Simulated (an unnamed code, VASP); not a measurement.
# AlN (AlN, wurtzite, strained to AlN (10-10)) in two plane-wave programs

Wanted: the spread between two codes on one cell, functional and k mesh. Of the first pair: The structure shown is the end of the unnamed-code relaxation below.

Main program and level: unnamed code; plane waves, with VASP 6.6.1 beside it; PBEsol and PBE.

### 1. The structure

The structure is hexagonal, space group P6_3mc (No. 186). Conventional cell: a = 3.113 Å, b = 3.113 Å, c = 4.982 Å, α = 90.00°, β = 90.00°, γ = 120.00°. Nearest to Al lie 4 N at 1.89 to 1.90 Å. Nearest to N lie 4 Al at 1.89 to 1.90 Å. Farther neighbours and most contacts between anions are not listed. That group holds within 0.01 Å; judged at 0.001 Å it is Cmc2_1 (No. 36).

As a file:

```cif
data_structure
_symmetry_space_group_name_H-M 'P 1'
_symmetry_Int_Tables_number 1
_cell_length_a 3.1120
_cell_length_b 4.9820
_cell_length_c 5.3947
_cell_angle_alpha 90.000
_cell_angle_beta 90.000
_cell_angle_gamma 90.000
_cell_volume 83.64
loop_
_atom_site_label
_atom_site_type_symbol
_atom_site_fract_x
_atom_site_fract_y
_atom_site_fract_z
_atom_site_occupancy
Al1 Al 0.00000 0.99998 0.99997 1
Al2 Al 0.50000 0.49998 0.16670 1
Al3 Al 0.50000 0.99998 0.49997 1
Al4 Al 0.00000 0.49998 0.66670 1
N5 N 0.00000 0.38202 0.99992 1
N6 N 0.50000 0.88202 0.16674 1
N7 N 0.50000 0.38202 0.49992 1
N8 N 0.00000 0.88202 0.66674 1
```

### 2. The unnamed code: relaxation, PBEsol

The unnamed code runs on its default PAW (the set named soft_2) files.

This run makes the geometry at which the two programs are then compared.

input.yaml

```yaml
crystal:
  lattice:
    - [3.112, 0.0, 0.0]
    - [0.0, 4.982, 0.0]
    - [0.0, 0.0, 5.3901421132]
  atoms:
    - { symbol: Al, position: [0.0, 0.0, 0.0] }
    - { symbol: "N", position: [0.0, 0.382, 0.0] }
    - { symbol: Al, position: [0.5, 0.5, 0.1666666667] }
    - { symbol: "N", position: [0.5, 0.882, 0.1666666667] }
    - { symbol: Al, position: [0.5, 0.0, 0.5] }
    - { symbol: "N", position: [0.5, 0.382, 0.5] }
    - { symbol: Al, position: [0.0, 0.5, 0.6666666667] }
    - { symbol: "N", position: [0.0, 0.882, 0.6666666667] }
hamiltonian:
  xc: pbesol
kpoints:
  mp_grid: { grid: [10, 6, 6] }
scf:
  occupations: { method: fixed }
  convergence: { dr2_threshold: 1.0e-09 }
output:
  eigenvalues: true
relax:
  cell: { fix: [a, b, alpha, beta, gamma] }
  f_tol: 0.01
  max_steps: 40
checkpoint:
  write: sol.b.run
  compress: false
  write_wavefunctions: false
```

Started as:

```
$ dft run input.yaml --threads 4 --pin off --max-ram 16384MiB --backend cpu --events-out ev --progress --plain --runs-dir out
```

Numbers of over 12 decimals in the logs are rounded to 6 here.

What it wrote:

```text
Warning: relax.cell: scf.convergence.dr2_threshold = 1e-9 eV is looser than the 8e-10 eV advised for a relaxation that steers and ends on the stress (1e-10 eV for each atom of the cell: 8). What an SCF threshold leaves in a stress goes as its square root, and in the free energy as the threshold itself, and one threshold admits the most on a small cell: [figures from the program's tests cut] Set scf.convergence.dr2_threshold to 8e-10 eV or tighter. The threshold is an SCF's pass mark: one that does not reach it within its budget of iterations ends unconverged, or closes short of it on a stop that the run arms, and scf.convergence.dr2_threshold's page says what that costs each kind of run
Engine: dft, aarch64-unknown-linux-gnu
Pseudopotentials: kind: paw
Pseudopotential: Al, paw, valence charge 3, recommended cutoff 420 eV (normal), Al.paw
Pseudopotential: N, paw, valence charge 5, recommended cutoff 420 eV (normal), N.paw
Functional definition: PBEsol
  exchange = pbesol_x
  correlation = pbesol_c
Crystal: 8 atoms, lattice volume = 83.569 Å³
Basis set: ecut = 420 eV, 1629 PW (Γ), exchange–correlation on 48×72×80 points (8 copies of the dense FFT grid, shifted against one another)
Bands: 24, of which v1, the nominal top of the filled ones, is band 16 counted from 1 (15 counted from 0)
Symmetry: 8 space group operations
Space group: P63mc (ITA 186), of the structure as read, at distance tolerance 4.4e-5 Å
k-points: 96 of 360 (time reversal used)
Non-local potential: Al, projectors of the file, l = 0: 2, l = 1: 2, l = 2: 1
Non-local potential: N, projectors of the file, l = 0: 2, l = 1: 2, l = 2: 1
PAW form: soft (Blöchl's): semilocal exchange-correlation on the pseudo side does not see the compensation charge
PAW frozen core: Al, regenerated for the run's functional, and the local potential with it (the file was generated under x = pbe(κ = 0.804, μ = 0.219515), c = pbe(β = 0.066725))
PAW frozen core: N, regenerated for the run's functional, and the local potential with it (the file was generated under x = pbe(κ = 0.804, μ = 0.219515), c = pbe(β = 0.066725))
PAW one-centre angular grid: Al, 110 points (default); XC on 64 Gauss nodes
PAW one-centre angular grid: N, 110 points (default); XC on 64 Gauss nodes
Initial density: superposition of atomic densities (neutral atoms: chi_scale 0, normalization atom), corrected by the library's trained network
Initial wavefunctions: pseudopotential atomic-orbital guess
Functional: x = pbesol(κ = 0.804, μ = 0.123457), c = pbesol(β = 0.046)
SCF iter   1: F=—  HF=-3623.861417 eV  |F-HF|=—  |Δ(HF+E_count)|=         —  Δρ=1.03e-2  dr2=9.50e-2  ethr=1.77e-3  ⟨swp⟩=4.2  Hψ=10133  notcnv=0  defer=496
preconditioner: auto → none  [insulator: Δε(μ)=4.028 eV  Ē_g=12.964 eV  n_scr=10 (ndim 8)  ℏωp=23.0 eV  f_vac=0.000  ε∞_Penn≈4.1]
SCF iter   2: F=—  HF=-3623.837204 eV  |F-HF|=—  |Δ(HF+E_count)|=   2.42e-2  Δρ=4.34e-3  dr2=1.20e-2  ethr=2.97e-4  ⟨swp⟩=2.3  Hψ=4596  notcnv=0  defer=554
SCF iter   3: F=—  HF=-3623.833481 eV  |F-HF|=—  |Δ(HF+E_count)|=   3.72e-3  Δρ=6.24e-4  dr2=1.79e-4  ethr=3.75e-5  ⟨swp⟩=2.0  Hψ=3516  notcnv=0  defer=555
SCF iter   4: F=—  HF=-3623.833490 eV  |F-HF|=—  |Δ(HF+E_count)|=   9.14e-6  Δρ=7.32e-5  dr2=1.84e-6  ethr=5.60e-7  ⟨swp⟩=2.4  Hψ=3508  notcnv=0  defer=519
SCF iter   5: F=—  HF=-3623.833144 eV  |F-HF|=—  |Δ(HF+E_count)|=   3.46e-4  Δρ=1.28e-5  dr2=6.03e-8  ethr=5.75e-9  ⟨swp⟩=2.1  Hψ=3437  notcnv=0  defer=348
SCF iter   6: F=-3623.833144 eV  HF=-3623.833144 eV  |F-HF|=5.33e-10  |Δ(HF+E_count)|=   1.32e-8  Δρ=1.27e-6  dr2=9.98e-10  ethr=3.13e-12  ⟨swp⟩=9.7  Hψ=15159  notcnv=0
SCF 1 converged in 6 iterations: F = -3623.833144 eV  dr2 = 9.98e-10
  greatest PAW one-centre occupation: 0.785 electrons in one spin orbital (limit 2), on the N atom at site 7 (counted from 0), in its partial waves of l = 0
relax step   1: F+E_penalty+E_count = -3623.83314415 eV  Δ(F+E_penalty+E_count) = +0.000e0 eV  max|allowed force component| = 3.458e-3 eV/Å  Δτ_max = 0.0000 Å  P = +0.298 GPa  Ω = 83.569 Å³  fix = [a, b, alpha, beta, gamma]  reactions: a +0.344, b +0.208 GPa  (6 SCF iters, accepted)
[...]
relax step   2: F+E_penalty+E_count = -3623.83306467 eV  Δ(F+E_penalty+E_count) = +7.948e-5 eV  max|allowed force component| = 2.679e-3 eV/Å  Δτ_max = 0.0002 Å  P = +0.187 GPa  Ω = 83.612 Å³  energy of the carried Pulay correction = -1.426e-4 eV  fix = [a, b, alpha, beta, gamma]  reactions: a +0.268, b +0.156 GPa  (5 SCF iters, accepted)
[...]
relax step   3: F+E_penalty+E_count = -3623.83298696 eV  Δ(F+E_penalty+E_count) = +7.772e-5 eV  max|allowed force component| = 1.202e-3 eV/Å  Δτ_max = 0.0002 Å  P = +0.117 GPa  Ω = 83.640 Å³  energy of the carried Pulay correction = -2.322e-4 eV  fix = [a, b, alpha, beta, gamma]  reactions: a +0.217, b +0.131 GPa  (5 SCF iters, accepted)
[...]
relax step   4: F+E_penalty+E_count = -3623.83320162 eV  Δ(F+E_penalty+E_count) = -2.147e-4 eV  max|allowed force component| = 1.202e-3 eV/Å  Δτ_max = 0.0000 Å  P = +0.122 GPa  Ω = 83.640 Å³  fix = [a, b, alpha, beta, gamma]  reactions: a +0.220, b +0.134 GPa  stress off target by 1.21e-2 GPa on what of the cell is left free  SCF on the basis re-selected at this cell (its energy is not comparable with the rows above)  (3 SCF iters)
basis re-selected at this cell: Δ(F+E_penalty+E_count) = -2.147e-4 eV, ΔP = +0.005 GPa vs the last step (what re-selecting the basis moved, of the pressure what is left beyond the Pulay correction that the steps carried, after the strain that the cell walked since its last selection, with what the two solves' SCF thresholds leave and, on support functions, any second-order correction that the steps lacked; it is no m [...]
SCF converged after 3 iterations
Free energy (F): -3623.833202 eV
Harris-Foulkes:  -3623.833202 eV  (|F-HF|=3.50e-9)
Internal energy: -3623.833202 eV  (E = F + TS)
E sigma→0 (E₀):  -3623.833202 eV
Fermi energy:    7.048757 eV
--- Per-component energies (eV) ---
  E_band       = 57.212827
  E_kinetic    = 635.106143
  E_local      = -892.125253  (includes V_loc(G=0)·N_el)
  E_nonlocal   = 222.557427
  E_hartree    = 307.382655
  E_xc         = -402.790962
  E_vxc        = -429.895636  (∫ρ·V_xc dr)
  E_paw        = -2310.974820  (= ΣΔE_a)
  E_vpaw       = -93.195961  (= ΣTr[D̂ρ^β])
  E_aug_tail   = 0.000375  (compensation charges beyond the density's cutoff)
  E_ewald      = -1183.177719
  E_core_change = 0.188951  (= ΣΔE_core)
  E_smearing   = -0.000000  (= −TS)
  E_closure    = -0.000000  (closes the sum)
  Σ components = -3623.833202   (vs F -3623.833202, Δ=0.00e0)
--- Forces (eV/Å), atoms counted from 1 ---
  atom   1  Al     0.00000000     0.00120181     0.00025011
  atom   2  N      0.00000000    -0.00120283    -0.00004338
  atom   3  Al    -0.00000000     0.00120181    -0.00025011
  atom   4  N      0.00000000    -0.00120283     0.00004338
  atom   5  Al    -0.00000000     0.00120181     0.00025011
  atom   6  N      0.00000000    -0.00120283    -0.00004338
  atom   7  Al     0.00000000     0.00120181    -0.00025011
  atom   8  N      0.00000000    -0.00120283     0.00004338
  max |Σ_I F_I| component: 4.11e-6 eV/Å
--- Stress (GPa, compression-positive) ---
        0.219581      -0.000000       0.000000
        0.000000       0.134038       0.000000
        0.000000       0.000000       0.012102
  P = ⅓ Tr σ = 0.1219 GPa (1.219 kbar)
--- Band table (eV; the first three rows and the last of 96) ---
  k-point 0: bands = [... 12 lower, 6.3491, 6.8199, 6.8255, 7.0488, 11.1474, 12.7272, 12.7278, 13.5910, ... 4 higher]
  k-point 1: bands = [... 12 lower, 6.3867, 6.4022, 6.8130, 7.0095, 11.5702, 12.8588, 12.9543, 13.9614, ... 4 higher]
  k-point 2: bands = [... 12 lower, 6.1637, 6.4889, 6.7474, 6.8735, 12.4290, 13.1580, 13.6155, 14.6522, ... 4 higher]
  k-point 95: bands = [... 12 lower, 5.6683, 5.6683, 5.6683, 5.6683, 12.2235, 12.2235, 12.2235, 12.2235, ... 4 higher]
--- Relaxed structure (3 steps of the walk, 3 accepted, 1 SCFs on fresh bases) ---
  F+E_penalty+E_count = -3623.83320162 eV   max|allowed force component| = 1.202e-3 eV/Å   (the final SCF, on the basis selected at the relaxed cell)
  cell:  # Å, volume = 83.6398 Å³
    - [3.112, 0, 0.0]
    - [0, 4.982, 0.0]
    - [0.0, 0.0, 5.394730]
  atoms:
    - { symbol: Al, position: [0, -1.979109179492085e-5, -3.268325216108338e-5] }
    - { symbol: N, position: [0, 0.382020, -7.640717441803831e-5] }
    - { symbol: Al, position: [0.500000, 0.499980, 0.166699] }
    - { symbol: N, position: [0.500000, 0.882020, 0.166743] }
    - { symbol: Al, position: [0.500000, -1.979109179492085e-5, 0.499967] }
    - { symbol: N, position: [0.500000, 0.382020, 0.499924] }
    - { symbol: Al, position: [0, 0.499980, 0.666699] }
    - { symbol: N, position: [0, 0.882020, 0.666743] }
```

Run time: 19 s. Hardware: 4 threads of Arm Neoverse V1, shared host; peak memory 0.46 GiB.

### 3. VASP: single point, PBEsol, cell relaxed in part

The same cell, functional and mesh now go to VASP, with its own data sets.

Lines of VASP's logs that name or quote its potential files are left out.

INCAR

```
SYSTEM = AlN
PREC = Accurate
ENCUT = 600
EDIFF = 1E-06
NELM = 120
ISMEAR = 0
SIGMA = 0.01
LREAL = .FALSE.
ALGO = Normal
GGA = PS
NBANDS = 24
LORBIT = 11
LWAVE = .FALSE.
LCHARG = .FALSE.
ISIF = 2
LASPH = .TRUE.
GGA_COMPAT = .FALSE.
EFERMI = MIDGAP
KPAR = 2
```

POSCAR

```
AlN
1.0
    3.1120000000      0.0000000000      0.0000000000
    0.0000000000      4.9820000000      0.0000000000
    0.0000000000      0.0000000000      5.3947304369
Al N
4 4
Direct
    0.0000000000      0.9999802089      0.9999673167
    0.5000000000      0.4999802089      0.1666993500
    0.5000000000      0.9999802089      0.4999673167
    0.0000000000      0.4999802089      0.6666993500
    0.0000000000      0.3820197911      0.9999235928
    0.5000000000      0.8820197911      0.1667430739
    0.5000000000      0.3820197911      0.4999235928
    0.0000000000      0.8820197911      0.6667430739
```

KPOINTS

```
Automatic mesh
0
Gamma
10 6 6
0 0 0
```

Potentials, in the order of the species: Al and N (PBE family, release 64).

Started as:

```
$ mpirun -np 2 vasp_std
```

What it wrote:

```text
[banner, memory and clock lines left out]
running    2 mpi-ranks, on    1 nodes
 distrk:  each k-point on    1 cores,    2 groups
 distr:  one band on    1 cores,    1 groups

 POSCAR found type information on POSCAR AlN
 POSCAR found :  2 types and       8 ions
|                                                                             |
|               ----> ADVICE to this user running VASP <----                  |
|                                                                             |
|     You enforced a specific xc type in the INCAR file but a different       |
|     [... a line on the potential file left out ...]
|     I HOPE YOU KNOW WHAT YOU ARE DOING!                                     |
|                                                                             |

 LDA part: xc-table for (Slater+PW92), standard interpolation
 POSCAR, INCAR and KPOINTS ok, starting setup
 FFT: planning ... GRIDC
 FFT: planning ... GRID_SOFT
 FFT: planning ... GRID
 WAVECAR not read
 entering main loop
       N       E                     dE             d eps       ncg     rms          rms(c)
DAV:   1     0.125420794143E+03    0.12542E+03   -0.16022E+04  4624   0.133E+03
DAV:   2    -0.607873334849E+02   -0.18621E+03   -0.17475E+03  6320   0.264E+02
DAV:   3    -0.714224006754E+02   -0.10635E+02   -0.10577E+02  6128   0.662E+01
DAV:   4    -0.715270677763E+02   -0.10467E+00   -0.10462E+00  5624   0.749E+00
DAV:   5    -0.715286478934E+02   -0.15801E-02   -0.15800E-02  6032   0.883E-01    0.165E+01
DAV:   6    -0.627453497029E+02    0.87833E+01   -0.30715E+01  5816   0.312E+01    0.594E+00
DAV:   7    -0.627036054879E+02    0.41744E-01   -0.12477E+00  5280   0.657E+00    0.400E+00
DAV:   8    -0.626396194773E+02    0.63986E-01   -0.15196E-01  5552   0.302E+00    0.625E-01
DAV:   9    -0.626309513323E+02    0.86681E-02   -0.32897E-02  6024   0.976E-01    0.336E-01
DAV:  10    -0.626315781609E+02   -0.62683E-03   -0.29218E-03  5664   0.311E-01    0.216E-01
DAV:  11    -0.626314138554E+02    0.16431E-03   -0.44478E-04  5496   0.123E-01    0.430E-02
DAV:  12    -0.626314137591E+02    0.96312E-07   -0.86854E-06  5680   0.236E-02
   1 F= -.62631414E+02 E0= -.62631414E+02  d E =0.000000E+00
```

Parts of OUTCAR (step 3):

```text
ion  position               nearest neighbor table
   1  0.000  1.000  1.000-   6 1.89   6 1.89   8 1.89   5 1.90   2 3.07   2 3.07   2 3.07   2 3.07
                             4 3.07   4 3.07   3 3.11   3 3.11   3 3.11   3 3.11
   2  0.500  0.500  0.167-   5 1.89   5 1.89   7 1.89   6 1.90   1 3.07   1 3.07   1 3.07   1 3.07
                             3 3.07   3 3.07   4 3.11   4 3.11   4 3.11   4 3.11
   3  0.500  1.000  0.500-   8 1.89   8 1.89   6 1.89   7 1.90   4 3.07   4 3.07   4 3.07   4 3.07
                             2 3.07   2 3.07   1 3.11   1 3.11   1 3.11   1 3.11
   4  0.000  0.500  0.667-   7 1.89   7 1.89   5 1.89   8 1.90   3 3.07   3 3.07   3 3.07   3 3.07
                             1 3.07   1 3.07   2 3.11   2 3.11   2 3.11   2 3.11
   5  0.000  0.382  1.000-   2 1.89   2 1.89   4 1.89   1 1.90
   6  0.500  0.882  0.167-   1 1.89   1 1.89   3 1.89   2 1.90
   7  0.500  0.382  0.500-   4 1.89   4 1.89   2 1.89   3 1.90
   8  0.000  0.882  0.667-   3 1.89   3 1.89   1 1.89   4 1.90

  LATTYP: Found a simple orthorhombic cell.
 ALAT       =     3.1120000000
 B/A-ratio  =     1.6008997429
 C/A-ratio  =     1.7335252047

 Subroutine GETGRP returns: Found  4 space group operations
 (whereof  2 operations were pure point group operations)

The static configuration has the point symmetry C_1h.
 The point group associated with its full space group is C_2v.

 Found     96 irreducible k-points:

   k-points           NKPTS =     96   k-points in BZ     NKDIM =     96   number of bands    NBANDS=     24

   dimension x,y,z NGX =    28 NGY =   40 NGZ =   48
   dimension x,y,z NGXF=    56 NGYF=   80 NGZF=   96

   ENCUT  =  600.0 eV  44.10 Ry    6.64 a.u.   6.22  9.95 10.77*2*pi/ulx,y,z

   NELECT =      32.0000    total number of electrons

 k-points in reciprocal lattice and weights: Automatic mesh
   0.00000000  0.00000000  0.00000000       0.003
   0.10000000  0.00000000  0.00000000       0.006
   0.20000000  0.00000000  0.00000000       0.006
   0.30000000  0.00000000  0.00000000       0.006
   0.40000000  0.00000000  0.00000000       0.006
   0.50000000  0.00000000  0.00000000       0.003
   0.00000000  0.16666667  0.00000000       0.006
   0.10000000  0.16666667  0.00000000       0.011
   0.20000000  0.16666667  0.00000000       0.011
[...]
0.40000000  0.50000000  0.50000000       0.006
   0.50000000  0.50000000  0.50000000       0.003

 average (electrostatic) potential at core
       1 -71.3839       2 -71.3839       3 -71.3839       4 -71.3839       5 -60.0090
       6 -60.0090       7 -60.0090       8 -60.0090

 E-fermi :   8.1161

 k-point     1 :       0.0000    0.0000    0.0000
  band No.  band energies     occupation
    ...
     12       5.1815      2.00000
     13       5.3593      2.00000
     14       5.8297      2.00000
     15       5.8353      2.00000
     16       6.0587      2.00000
     17      10.1735      0.00000
     18      11.7304      0.00000
     19      11.7354      0.00000
     20      12.6068      0.00000
     21      14.1361      0.00000
    ...

 k-point     2 :       0.1000    0.0000    0.0000
  band No.  band energies     occupation
    ...
     12       4.9885      2.00000
     13       5.0063      2.00000
     14       5.4342      2.00000
     15       5.7991      2.00000
     16       6.0169      2.00000
     17      10.6255      0.00000
     18      11.6440      0.00000
     19      12.2895      0.00000
     20      13.0049      0.00000
     21      14.3967      0.00000
    ...

 k-point     3 :       0.2000    0.0000    0.0000
  band No.  band energies     occupation
    ...
     12       4.0987      2.00000
     13       4.2508      2.00000
     14       4.9996      2.00000
     15       5.6284      2.00000
     16       5.8703      2.00000
     17      11.2925      0.00000
     18      11.5519      0.00000
     19      13.4618      0.00000
     20      13.8628      0.00000
     21      15.0208      0.00000
    ...

  Total        0.0046509     -0.0362600     -0.1038917      0.0000000      0.0000000      0.0000000
  in kB        0.0890906     -0.6945851     -1.9901158      0.0000000      0.0000000      0.0000000
  external PRESSURE =      -0.8652035 kB  Pullay stress =       0.0000000 kB

  energy-cutoff  :      600.00
  volume of cell :       83.64
      direct lattice vectors                 reciprocal lattice vectors
     3.112000000  0.000000000  0.000000000     0.321336761  0.000000000  0.000000000
     0.000000000  4.982000000  0.000000000     0.000000000  0.200722601  0.000000000
     0.000000000  0.000000000  5.394730437     0.000000000  0.000000000  0.185366074

 POSITION                                       TOTAL-FORCE (eV/Angst)
 -----------------------------------------------------------------------------------
      0.00000      4.98190      5.39455         0.000000      0.000846      0.000153
      1.55600      2.49090      0.89930         0.000000      0.000846     -0.000153
      1.55600      4.98190      2.69719         0.000000      0.000846      0.000153
      0.00000      2.49090      3.59666         0.000000      0.000846     -0.000153
      0.00000      1.90322      5.39432        -0.000000     -0.000846     -0.000141
      1.55600      4.39422      0.89953        -0.000000     -0.000846      0.000141
      1.55600      1.90322      2.69695         0.000000     -0.000846     -0.000141
      0.00000      4.39422      3.59690        -0.000000     -0.000846      0.000141
 -----------------------------------------------------------------------------------
    total drift:                                0.000000      0.001385      0.000001

  FREE ENERGIE OF THE ION-ELECTRON SYSTEM (eV)
  ---------------------------------------------------
  free  energy   TOTEN  =       -62.6314137591 eV

  energy  without entropy=      -62.6314137591  energy(sigma->0) =      -62.63141376

 total charge
# of ion       s       p       d       tot
------------------------------------------
    1        0.369   0.442   0.000   0.811
    2        0.369   0.442   0.000   0.811
    3        0.369   0.442   0.000   0.811
    4        0.369   0.442   0.000   0.811
    5        1.214   2.618   0.000   3.832
    6        1.214   2.618   0.000   3.832
    7        1.214   2.618   0.000   3.832
    8        1.214   2.618   0.000   3.832
--------------------------------------------------
tot          6.333  12.239   0.000  18.571

[... 3 further parts left out ...]
```

The run ends at a pressure of -0.09 GPa, with forces up to 8.6e-4 eV/Å.

### 4. Differences

Known differences besides the potentials themselves: fixed occupations in the unnamed code, narrow Gaussian smearing in VASP; the cutoff is 420 eV in the unnamed code and 600 eV in VASP; the unnamed code makes its cores anew for this functional, VASP keeps those of its PBE data sets; the unnamed code's pressure holds a Pulay correction, VASP's none. Total energies have different zeros and are not compared.

Both answers:

```csv
quantity,unnamed code,VASP,difference
pressure (GPa),0.12,-0.09,+0.21
gap on the k mesh (eV),4.099,4.115,-0.016
```

A gap on the mesh is an upper bound, since the band edges may lie between its points.

(Continued in part 2 of 2.)

[Lines on the potential files, build, host, timing and source positions are cut from VASP's logs without a mark.]

[Logs are printed without paths, hosts, clocks, repeated set-up lines and the standing remarks that a program may print on its own settings, such as how far it seeks lower states.]

[Hosts, paths, dates, database ids (printed as entryN), source tags and the programs' standing remarks are cut or masked in the printed files.]

[VASP runs that did not converge can be left out without a line of their own.]
